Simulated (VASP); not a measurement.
Input of a VASP 6.6.1 run:

The input INCAR:

```
SYSTEM = Ag3P8
  PREC = Accurate
  ENCUT = 520
  EDIFF = 1E-6
  ISMEAR = -1
  SIGMA = 0.1
  LREAL = .FALSE.
  LASPH = .TRUE.
  NELM = 60
  ALGO = Fast
  ISIF = 2
  LWAVE = .FALSE.
  LCHARG = .FALSE.
  GGA = PE
  NBANDS = 48
```

File KPOINTS:

```
Automatic mesh
0
Gamma
  3 4 3
  0 0.5 0.5
```

File POSCAR:

```
Ag3P8
1.0
    6.1091320000     -0.0109400000      0.0176000000
   -0.0089020000      4.7397300000     -0.0102560000
    3.0731150000     -0.0199830000      7.3671440000
Ag P
3 8
Direct
    0.7285180000      0.4571800000      0.4255590000
    0.7653880000      0.9608190000      0.1054070000
    0.2236760000      0.5359560000      0.6099900000
    0.5657130000      0.7531910000      0.6972460000
    0.9328690000      0.2729600000      0.8134420000
    0.3973560000      0.2393290000      0.2809530000
    0.0577100000      0.7669420000      0.1925910000
    0.7928460000      0.0947810000      0.6001400000
    0.6596370000      0.5807010000      0.9214850000
    0.2085850000      0.8990750000      0.3889330000
    0.3394760000      0.3588220000      0.0564540000
```

Potentials or basis: VASP PAW PBE potentials, release 64 (Ag, P).

The run is started by

```sh
$ cat potpaw_PBE.64/Ag/POTCAR potpaw_PBE.64/P/POTCAR > POTCAR
$ mpirun -np 1 vasp_std > vasp.out
```

(1) Estimate the largest force.

(2) What does it give for the band gap on the k mesh?

(3) Estimate the pressure.

Answers

(1) 3.967 eV/Å.

(2) none (metal or under the smearing width).

(3) 6.1 GPa.

Caveat: the k mesh is coarse (spacing up to 0.37 Å⁻¹), so the values aren't converged.

Run time: the PBE single point behind this (11 atoms in its input) took 6.2 min (wall time) on one MPI rank of Intel Xeon Platinum 8375C (Ice Lake). The host was shared with other jobs.
